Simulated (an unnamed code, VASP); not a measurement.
**Ta4Si (Si/Ta(110)) in two plane-wave programs**

Aim: how closely do two programs agree when they are given the same cell, functional and k mesh? Of the first pair: The structure shown is the start of the unnamed-code relaxation below; VASP solves that cell, so the two are compared at the walk's first step.

Calculated with the unnamed code; plane waves, with VASP 6.6.1 beside it; PBE.

**1. Starting point**

The cell holds 5 atoms: 4 Ta and 1 Si. Cell: a = 2.867 Å, b = 2.867 Å, c = 27.350 Å, α = 90.0°, β = 90.0°, γ = 70.5°. Vacuum lies along c.

**2. The unnamed code: relaxation, PBE**

The unnamed code runs on its default PAW (the set named soft_2) files.

The two programs are compared at the cell with which this relaxation starts, whose forces are those of its first step.

input.yaml reads:

```yaml
crystal:
  lattice:
    - [2.3405234457, -1.655, 0.0]
    - [2.3405234457, 1.655, 0.0]
    - [0.0, 0.0, 27.3502176349]
  atoms:
    - { symbol: Ta, position: [0.0, 0.0, 0.3290650232] }
    - { symbol: Ta, position: [0.5, 0.5, 0.4146410679] }
    - { symbol: Ta, position: [0.0, 0.0, 0.5003047979] }
    - { symbol: Ta, position: [0.5, 0.5, 0.5825473598] }
    - { symbol: Si, position: [0.84, 0.84, 0.6709349768] }
kpoints:
  mp_grid: { grid: [12, 12, 1] }
hamiltonian:
  xc: pbe
scf:
  occupations: { method: fermi_dirac, width: 0.1 }
  convergence: { dr2_threshold: 1.0e-08 }
efield:
  axis: 3
  dipole_correction: true
  ramp_position: 0.97
  ramp_width: 0.06
relax:
  f_tol: 0.02
  max_steps: 60
  constraints: [{ sites: [0, 1] }]
output:
  write_potential: true
  write_density: true
  volumetric_format: npy
```

Started as:

```bash
dft run input.yaml --threads 4 --pin off --max-ram 16384MiB --backend cpu --events-out ev --progress --plain --runs-dir out
```

Numbers of over 12 decimals in the logs are rounded to 6 here.

The log of the run:

```text
Engine: dft, aarch64-unknown-linux-gnu
Pseudopotentials: kind: paw
Pseudopotential: Ta, paw, valence charge 13, recommended cutoff 420 eV (normal), Ta.paw
Pseudopotential: Si, paw, valence charge 4, recommended cutoff 420 eV (normal), Si.paw
Functional definition: PBE
  parameter kappa = 0.804
  parameter beta = 0.066725
  exchange = pbe_x(kappa = kappa, mu = beta*pi^2/3)
  correlation = pbe_c(beta = beta)
Crystal: 5 atoms, lattice volume = 211.886 Å³
Basis set: ecut = 420 eV, 4153 PW (Γ), exchange–correlation on 40×40×384 points (8 copies of the dense FFT grid, shifted against one another)
Bands: 34, of which v1, the nominal top of the filled ones, is band 28 counted from 1 (27 counted from 0)
Symmetry: 2 space group operations
Space group: Cm (ITA 8), of the structure as read, at distance tolerance 6.0e-5 Å
k-points: 43 of 144 (time reversal used)
Non-local potential: Ta, projectors of the file, l = 0: 3, l = 1: 2, l = 2: 2, l = 3: 1
Non-local potential: Si, projectors of the file, l = 0: 2, l = 1: 2, l = 2: 2
PAW form: soft (Blöchl's): semilocal exchange-correlation on the pseudo side does not see the compensation charge
PAW one-centre angular grid: Ta, 590 points (default); XC on 64 Gauss nodes
PAW one-centre angular grid: Si, 110 points (default); XC on 64 Gauss nodes
Initial density: superposition of atomic densities (neutral atoms: chi_scale 0, normalization atom), corrected by the library's trained network
Initial wavefunctions: pseudopotential atomic-orbital guess
Functional: x = pbe(κ = 0.804, μ = 0.219515), c = pbe(β = 0.066725)
SCF iter   1: F=—  HF=-40363.067817 eV  |F-HF|=—  |Δ(HF+E_count)|=         —  Δρ=6.32e-3  dr2=2.56e0  ethr=1.77e-3  p=-0.039 e·Å  D=-3.36e-2 V/Å  ΔV_dip=0.92 eV  dr2_dipole=2.33e-1  V_vac-E_F(+/−)=5.91/4.99 eV  ⟨swp⟩=8.1  Hψ=7506  notcnv=0
efield: sawtooth ramp at fractional position 0.9700 (set: `efield.ramp_position`, or a place that a band, a saddle search or an elastic batch's reference lends), width 0.0600; the density the first Hamiltonian is built on has a dipole p = -0.039 e·Å; the dipole correction subtracts the counter field D = -3.36e-2 V/Å, which shifts the + side's vacuum level by +0.92 eV against the − side's; the planar-averaged density in the ramp window peaks in size at 1.5e-5 e/Å³
preconditioner: auto → LDOS  [metal: Δε(μ)=0.012 eV  Ē_g=4.227 eV  σ=0.100 eV  W_gap=0.03  n_scr=18 (ndim 8)  ℏωp=12.5 eV  f_vac=0.509  D(μ)=5.37/eV (n_scr^D=18)  β→1.0]
SCF iter   2: F=—  HF=-40362.993054 eV  |F-HF|=—  |Δ(HF+E_count)|=   7.48e-2  Δρ=1.75e-3  dr2=1.38e-2  ethr=1.77e-3  p=-0.012 e·Å  D=-1.01e-2 V/Å  ΔV_dip=0.28 eV  dr2_dipole=1.97e-3  V_vac-E_F(+/−)=5.04/4.76 eV  ⟨swp⟩=2.1  Hψ=1877  notcnv=0
SCF iter   3: F=—  HF=-40362.993747 eV  |F-HF|=—  |Δ(HF+E_count)|=   6.93e-4  Δρ=4.91e-4  dr2=3.09e-3  ethr=2.47e-5  p=-0.011 e·Å  D=-9.33e-3 V/Å  ΔV_dip=0.26 eV  dr2_dipole=3.40e-6  V_vac-E_F(+/−)=5.05/4.80 eV  ⟨swp⟩=2.9  Hψ=2840  notcnv=0
SCF iter   4: F=—  HF=-40362.993659 eV  |F-HF|=—  |Δ(HF+E_count)|=   8.77e-5  Δρ=1.19e-4  dr2=1.46e-4  ethr=5.52e-6  p=-0.011 e·Å  D=-9.36e-3 V/Å  ΔV_dip=0.26 eV  dr2_dipole=1.50e-5  V_vac-E_F(+/−)=5.04/4.78 eV  ⟨swp⟩=1.5  Hψ=1640  notcnv=0
SCF iter   5: F=—  HF=-40362.993677 eV  |F-HF|=—  |Δ(HF+E_count)|=   1.74e-5  Δρ=3.57e-5  dr2=5.57e-6  ethr=2.61e-7  p=-0.011 e·Å  D=-9.17e-3 V/Å  ΔV_dip=0.25 eV  dr2_dipole=6.92e-8  V_vac-E_F(+/−)=5.03/4.78 eV  ⟨swp⟩=2.1  Hψ=2039  notcnv=0
SCF iter   6: F=—  HF=-40362.993683 eV  |F-HF|=—  |Δ(HF+E_count)|=   6.09e-6  Δρ=1.27e-5  dr2=5.66e-7  ethr=9.94e-9  p=-0.011 e·Å  D=-9.20e-3 V/Å  ΔV_dip=0.25 eV  dr2_dipole=1.35e-7  V_vac-E_F(+/−)=5.03/4.78 eV  ⟨swp⟩=2.7  Hψ=2635  notcnv=0
SCF iter   7: F=—  HF=-40362.993683 eV  |F-HF|=—  |Δ(HF+E_count)|=   2.70e-7  Δρ=3.87e-6  dr2=7.40e-8  ethr=1.01e-9  p=-0.011 e·Å  D=-9.17e-3 V/Å  ΔV_dip=0.25 eV  dr2_dipole=6.07e-9  V_vac-E_F(+/−)=5.03/4.78 eV  ⟨swp⟩=2.6  Hψ=2598  notcnv=0
SCF iter   8: F=-40362.993683 eV  HF=-40362.993683 eV  |F-HF|=1.38e-8  |Δ(HF+E_count)|=   3.58e-8  Δρ=1.23e-6  dr2=3.03e-9  ethr=1.79e-11  p=-0.011 e·Å  D=-9.17e-3 V/Å  ΔV_dip=0.25 eV  dr2_dipole=7.12e-11  V_vac-E_F(+/−)=5.03/4.78 eV  ⟨swp⟩=11.4  Hψ=11420  notcnv=0
SCF 1 converged in 8 iterations: F = -40362.993683 eV  dr2 = 3.03e-9
  greatest PAW one-centre occupation: 0.999 electrons in one spin orbital (limit 2), on the Ta atom at site 2 (counted from 0), in its partial waves of l = 0
relax step   1: F+E_penalty+E_count = -40362.99368327 eV  Δ(F+E_penalty+E_count) = +0.000e0 eV  max|allowed force component| = 1.402e0 eV/Å  Δτ_max = 0.0000 Å  (8 SCF iters, accepted)
[...]
relax step   6: F+E_penalty+E_count = -40363.19868244 eV  Δ(F+E_penalty+E_count) = -3.189e-4 eV  max|allowed force component| = 4.029e-3 eV/Å  Δτ_max = 0.0588 Å  (6 SCF iters, accepted)
[...]
relax step   7: F+E_penalty+E_count = -40363.19870742 eV  Δ(F+E_penalty+E_count) = -2.498e-5 eV  max|allowed force component| = 1.225e-3 eV/Å  Δτ_max = 0.0213 Å  (5 SCF iters, accepted)
NSCF: frozen V_eff on 43 k-points
the band table was solved once a step of the walk had ended and its energy, with any forces and stress, was formed, with the checks that follow a solve (7590 applications of the Hamiltonian). They found nothing against the state; the energy, forces and stress were not computed again (output.eigenvalues in the input reference)
WARN: The input density's exchange-correlation potential varies sharply where the density is thin. Do not read a vacuum level from v_tot or v_xc, or from such a field of the output density. On a cell that repeats whose density bears no net charge and no dipole along the vacuum's axis use v_es (v_loc + v_h of the components); under efield.dipole_correction with no amplitude use v_es + v_field, which holds any external [...]
SCF converged after 5 iterations
Free energy (F): -40363.198707 eV
Harris-Foulkes:  -40363.198707 eV  (|F-HF|=1.52e-8)
Internal energy: -40363.003439 eV  (E = F + TS)
E sigma→0 (E₀):  -40363.101073 eV
Entropy (-TS):   -0.195268 eV (-39.054 meV/atom)
Fermi energy:    4.160415 eV
Dipole field:    D = -0.018799 V/Å  (p = -0.022013 e·Å, saw-weighted, corrected)
Work function:   Φ+ = 5.3027 eV   Φ− = 4.7885 eV
Levels:          The Fermi level and band energies are counted from a zero that moves with the ramp; work functions are not
--- Per-component energies (eV) ---
  E_band       = -1173.030783
  E_kinetic    = 1497.853513
  E_local      = -68306.289902  (includes V_loc(G=0)·N_el)
  E_nonlocal   = 84.789932
  E_hartree    = 33431.760821
  E_xc         = -926.085780
  E_vxc        = -858.916209  (∫ρ·V_xc dr)
  E_paw        = -34098.226763  (= ΣΔE_a)
  E_vpaw       = -453.187224  (= ΣTr[D̂ρ^β])
  E_aug_tail   = 0.000576  (compensation charges beyond the density's cutoff)
  E_efield     = 0.000207  (sawtooth field / dipole correction)
  E_vefield    = -0.806201  (∫n·V_field dr)
  E_ewald      = 27953.193956
  E_smearing   = -0.195268  (= −TS)
  E_closure    = -0.000000  (closes the sum)
  Σ components = -40363.198707   (vs F -40363.198707, Δ=0.00e0)
--- Forces (eV/Å), atoms counted from 1 ---
  atom   1  Ta     0.00480207     0.00000000     0.40529247
  atom   2  Ta    -0.00457423     0.00000000    -0.40472037
  atom   3  Ta    -0.00060254     0.00000000     0.00029109
  atom   4  Ta     0.00019708     0.00000000     0.00035818
  atom   5  Si     0.00016996     0.00000000    -0.00122547
  max |Σ_I F_I| component: 7.66e-6 eV/Å
--- Band table (eV; the first three rows and the last of 43) ---
  k-point 0: bands = [... 24 lower, 3.8177, 3.8331, 4.3292, 4.5471, 4.7006, 5.0708, 5.1977, 6.2651, ... 2 higher]
  k-point 1: bands = [... 24 lower, 3.7433, 3.8549, 4.1334, 4.4882, 4.7219, 4.7976, 5.2059, 6.3671, ... 2 higher]
  k-point 2: bands = [... 24 lower, 3.5265, 3.7577, 3.8953, 4.1731, 4.2130, 4.7958, 5.3969, 6.6354, ... 2 higher]
  k-point 42: bands = [... 24 lower, 2.8597, 3.7943, 3.8078, 5.4734, 5.8095, 5.9565, 6.2791, 6.9010, ... 2 higher]
--- Relaxed structure (7 steps of the walk, 7 accepted, 0 SCFs on fresh bases) ---
  F+E_penalty+E_count = -40363.19870742 eV   max|allowed force component| = 1.225e-3 eV/Å
  atoms:
    - { symbol: Ta, position: [0.0, 0.0, 0.3290650232] }
    - { symbol: Ta, position: [0.5, 0.5, 0.414641] }
    - { symbol: Ta, position: [-0.000790252, -0.000790252, 0.500228] }
    - { symbol: Ta, position: [0.496445, 0.496445, 0.585417] }
    - { symbol: Si, position: [0.940158, 0.940158, 0.662405] }
```

It took 48 s on 4 threads of Arm Neoverse V1, shared host; peak memory 0.62 GiB.

The column dr2 measures how far the density is from self-consistency, as an energy; F and HF (Harris–Foulkes) agree once it is small.

**3. VASP: single point, PBE, start cell, pair 1**

The same cell, functional, mesh and smearing now go to VASP, with its own data sets.

Lines of VASP's logs that name or quote its potential files are left out.

INCAR reads:

```
SYSTEM = Ta4Si
PREC = Accurate
ENCUT = 400
EDIFF = 1E-06
NELM = 120
ISMEAR = -1
SIGMA = 0.1
LREAL = .FALSE.
ALGO = Normal
GGA = PE
NBANDS = 30
LASPH = .TRUE.
LORBIT = 11
LWAVE = .FALSE.
LCHARG = .FALSE.
ISIF = 2
LDIPOL = .TRUE.
IDIPOL = 3
DIPOL = 0.5 0.5 0.499
LVHAR = .TRUE.
GGA_COMPAT = .FALSE.
NELMDL = -8
KPAR = 4
```

POSCAR reads:

```
Ta4Si
1.0
    2.3405234457     -1.6550000000      0.0000000000
    2.3405234457      1.6550000000      0.0000000000
    0.0000000000      0.0000000000     27.3502176349
Ta Si
4 1
Direct
    0.0000000000      0.0000000000      0.3290650232
    0.4999999048      0.4999999048      0.4146410515
    0.0000000000      0.0000000000      0.5003047940
    0.4999999048      0.4999999048      0.5825473571
    0.8399999169      0.8399999169      0.6709349902
```

KPOINTS reads:

```
Automatic mesh
0
Gamma
12 12 1
0 0 0
```

The projector-augmented-wave data sets are Ta_pv and Si (PBE family, release 64).

Started as:

```bash
mpirun -np 4 vasp_std
```

The log of the run:

```text
[banner, memory and clock lines left out]
running    4 mpi-ranks, on    1 nodes
 distrk:  each k-point on    1 cores,    4 groups
 distr:  one band on    1 cores,    1 groups

 POSCAR found type information on POSCAR TaSi
 POSCAR found :  2 types and       5 ions
 LDA part: xc-table for (Slater+PW92), standard interpolation
 POSCAR, INCAR and KPOINTS ok, starting setup
 FFT: planning ... GRIDC
 FFT: planning ... GRID_SOFT
 FFT: planning ... GRID
 WAVECAR not read
 entering main loop
       N       E                     dE             d eps       ncg     rms          rms(c)
DAV:   1     0.302818127677E+03    0.30282E+03   -0.24161E+04  3332   0.115E+03
DAV:   2    -0.389423635690E+02   -0.34176E+03   -0.33283E+03  3096   0.324E+02
DAV:   3    -0.536393467844E+02   -0.14697E+02   -0.13899E+02  3330   0.586E+01
DAV:   4    -0.542955351507E+02   -0.65619E+00   -0.64182E+00  3684   0.105E+01
DAV:   5    -0.543154621483E+02   -0.19927E-01   -0.19868E-01  3638   0.167E+00
DAV:   6    -0.543163099893E+02   -0.84784E-03   -0.84699E-03  3724   0.302E-01
DAV:   7    -0.543163495405E+02   -0.39551E-04   -0.39541E-04  3686   0.616E-02
DAV:   8    -0.543163517676E+02   -0.22272E-05   -0.22266E-05  3252   0.129E-02    0.265E+01
DAV:   9    -0.723399553676E+02   -0.18024E+02   -0.12009E+02  3982   0.542E+01    0.204E+01
DAV:  10    -0.127773759520E+03   -0.55434E+02   -0.12161E+03  4284   0.669E+01    0.255E+01
DAV:  11    -0.618068914625E+02    0.65967E+02   -0.46460E+02  4166   0.581E+01    0.181E+01
DAV:  12    -0.539341390622E+02    0.78728E+01   -0.73623E+01  3620   0.311E+01    0.862E+00
DAV:  13    -0.513179423453E+02    0.26162E+01   -0.13003E+01  3488   0.138E+01    0.453E+00
DAV:  14    -0.512979841660E+02    0.19958E-01   -0.15827E+00  3412   0.682E+00    0.371E+00
[...]
DAV:  28    -0.508593353744E+02   -0.18203E-04   -0.21502E-05  2898   0.245E-02    0.811E-03
DAV:  29    -0.508593964023E+02   -0.61028E-04   -0.97852E-06  2672   0.170E-02    0.349E-03
DAV:  30    -0.508594383071E+02   -0.41905E-04   -0.47693E-06  2496   0.716E-03    0.172E-03
DAV:  31    -0.508594721207E+02   -0.33814E-04   -0.33428E-06  2292   0.483E-03    0.135E-03
DAV:  32    -0.508594874816E+02   -0.15361E-04   -0.12612E-06  2072   0.270E-03    0.819E-04
DAV:  33    -0.508594939082E+02   -0.64265E-05   -0.48650E-07  1946   0.191E-03    0.585E-04
DAV:  34    -0.508594956530E+02   -0.17448E-05   -0.80225E-08  1768   0.107E-03    0.309E-04
DAV:  35    -0.508594965785E+02   -0.92543E-06   -0.50811E-08  1662   0.664E-04
   1 F= -.50859497E+02 E0= -.50765421E+02  d E =-.188152E+00
```

From OUTCAR (step 3):

```text
ion  position               nearest neighbor table
   1  0.000  0.000  0.329-   2 2.87   2 2.87   2 3.31   2 3.31
   2  0.500  0.500  0.415-   1 2.87   1 2.87   3 2.87   3 2.87   1 3.31   1 3.31   3 3.31   3 3.31

  LATTYP: Found a base centered orthorhombic cell.
 ALAT       =     3.3100000000
 B/A-ratio  =     1.4142135624
 C/A-ratio  =     8.2629056299

 Subroutine GETGRP returns: Found  2 space group operations
 (whereof  2 operations were pure point group operations)

The static configuration has the point symmetry C_1h.

 Found     43 irreducible k-points:

   k-points           NKPTS =     43   k-points in BZ     NKDIM =     43   number of bands    NBANDS=     30

   dimension x,y,z NGX =    20 NGY =   20 NGZ =  180
   dimension x,y,z NGXF=    40 NGYF=   40 NGZF=  360

   ENCUT  =  400.0 eV  29.40 Ry    5.42 a.u.   4.67  4.67 44.60*2*pi/ulx,y,z

   NELECT =      48.0000    total number of electrons

 k-points in reciprocal lattice and weights: Automatic mesh
   0.00000000  0.00000000  0.00000000       0.007
   0.08333333  0.00000000  0.00000000       0.028
   0.16666667 -0.00000000  0.00000000       0.028
   0.25000000 -0.00000000  0.00000000       0.028
   0.33333333 -0.00000000  0.00000000       0.028
   0.41666667 -0.00000000  0.00000000       0.028
   0.50000000 -0.00000000  0.00000000       0.014
   0.08333333  0.08333333  0.00000000       0.014
   0.16666667  0.08333333  0.00000000       0.028
[...]
-0.41666667  0.41666667  0.00000000       0.014
   0.50000000  0.50000000  0.00000000       0.007

 dipolmoment           0.000000      0.000000      0.010754 electrons x Angstroem

 average (electrostatic) potential at core
       1 -42.6863       2 -42.2541       3 -42.1490       4 -42.5016       5 -89.7826

 E-fermi :  -0.2361

 k-point     1 :       0.0000    0.0000    0.0000
  band No.  band energies     occupation
    ...
     18      -2.2376      2.00000
     19      -1.7175      2.00000
     20      -1.3040      1.99995
     21      -0.5943      1.94585
     22      -0.5259      1.89545
     23       0.0702      0.08928
     24       0.2008      0.02501
     25       0.3357      0.00655
     26       0.7650      0.00009
     27       0.7820      0.00008
    ...

 k-point     2 :       0.0833    0.0000    0.0000
  band No.  band energies     occupation
    ...
     19      -1.6778      2.00000
     20      -1.2830      1.99994
     21      -0.6619      1.97210
     22      -0.5114      1.88010
     23      -0.1351      0.53367
     24       0.1263      0.05196
     25       0.3040      0.00898
     26       0.5537      0.00074
     27       0.8122      0.00006
     28       2.0713      0.00000
    ...

 k-point     3 :       0.1667   -0.0000    0.0000
  band No.  band energies     occupation
    ...
     20      -1.3009      1.99995
     21      -0.8671      1.99637
     22      -0.5599      1.92443
     23      -0.5038      1.87124
     24      -0.2376      1.00751
     25      -0.0850      0.36137
     26       0.4812      0.00153
     27       0.9959      0.00001
     28       2.3043      0.00000
     29       2.6776      0.00000
    ...

  Total       -3.4438555     -3.0411163     -2.1730213      0.0000000      0.0000000      0.1813875
  in kB      -26.0407644    -22.9954459    -16.4313326      0.0000000      0.0000000      1.3715641
  external PRESSURE =     -21.8225143 kB  Pullay stress =       0.0000000 kB

  energy-cutoff  :      400.00
  volume of cell :      211.89
      direct lattice vectors                 reciprocal lattice vectors
     2.340523446 -1.655000000  0.000000000     0.213627426 -0.302114804  0.000000000
     2.340523446  1.655000000  0.000000000     0.213627426  0.302114804  0.000000000
     0.000000000  0.000000000 27.350217635     0.000000000  0.000000000  0.036562780

 POSITION                                       TOTAL-FORCE (eV/Angst)
 -----------------------------------------------------------------------------------
      0.00000      0.00000      9.00000         0.009370      0.000000      0.405337
      2.34052      0.00000     11.34052        -0.001705      0.000000     -0.459272
      0.00000      0.00000     13.68344         0.005022      0.000000     -0.393887
      2.34052      0.00000     15.93280        -0.115955      0.000000      1.402815
      3.93208      0.00000     18.35022         0.103267      0.000000     -0.954992
 -----------------------------------------------------------------------------------
    total drift:                               -0.000148     -0.000000     -0.000311

  FREE ENERGIE OF THE ION-ELECTRON SYSTEM (eV)
  ---------------------------------------------------
  free  energy   TOTEN  =       -50.8594965785 eV

  energy  without entropy=      -50.6713448881  energy(sigma->0) =      -50.76542073

 vacuum level on the upper side and lower side of the slab         4.794         4.542

 total charge
# of ion       s       p       d       tot
------------------------------------------
    1        0.375   6.088   2.361   8.823
    2        0.369   6.173   2.366   8.908
    3        0.373   6.185   2.391   8.949
    4        0.362   6.154   2.363   8.879
    5        0.858   0.652   0.000   1.510
--------------------------------------------------
tot          2.336  25.251   9.481  37.069

[... 3 further parts left out ...]
```

**4. Side by side**

Known differences besides the potentials themselves: the data sets hold 56 valence electrons in the unnamed code (on its default PAW (the set named soft_2) files) and 48 in VASP; the cutoff is 420 eV in the unnamed code and 400 eV in VASP. Total energies have different zeros and are not compared.

Forces (eV/Å; atoms numbered as in POSCAR):

| atom | unnamed code x, y, z | VASP x, y, z |
| --- | --- | --- |
| Ta1 | 0.009, 0.000, 0.407 | 0.009, 0.000, 0.405 |
| Ta2 | -0.002, 0.000, -0.451 | -0.002, 0.000, -0.459 |
| Ta3 | 0.005, 0.000, -0.397 | 0.005, 0.000, -0.394 |
| Ta4 | -0.115, 0.000, 1.402 | -0.116, 0.000, 1.403 |
| Si5 | 0.102, 0.000, -0.961 | 0.103, 0.000, -0.955 |

The forces differ by 2.8 meV/Å r.m.s., which is 0.6 % of the r.m.s. force of 0.478 eV/Å (both taken over all components). Where the cell holds vacuum, a pressure given here is an average over it and none of the material.

**5. The unnamed code: relaxation, PBE**

This run makes the geometry at which the two programs are then compared.

The structure compared here is the end of the unnamed-code relaxation.

This is the run of step 2 again, met here at its other cell.

(Part 1 of 2 ends here.)

[Lines on the potential files, build, host, timing and source positions are cut from VASP's logs without a mark.]

[Logs are printed without paths, hosts, clocks, repeated set-up lines and the standing remarks that a program may print on its own settings, such as how far it seeks lower states.]

[Hosts, paths, dates, database ids (printed as entryN), source tags and the programs' standing remarks are cut or masked in the printed files.]

[VASP runs that did not converge can be left out without a line of their own.]
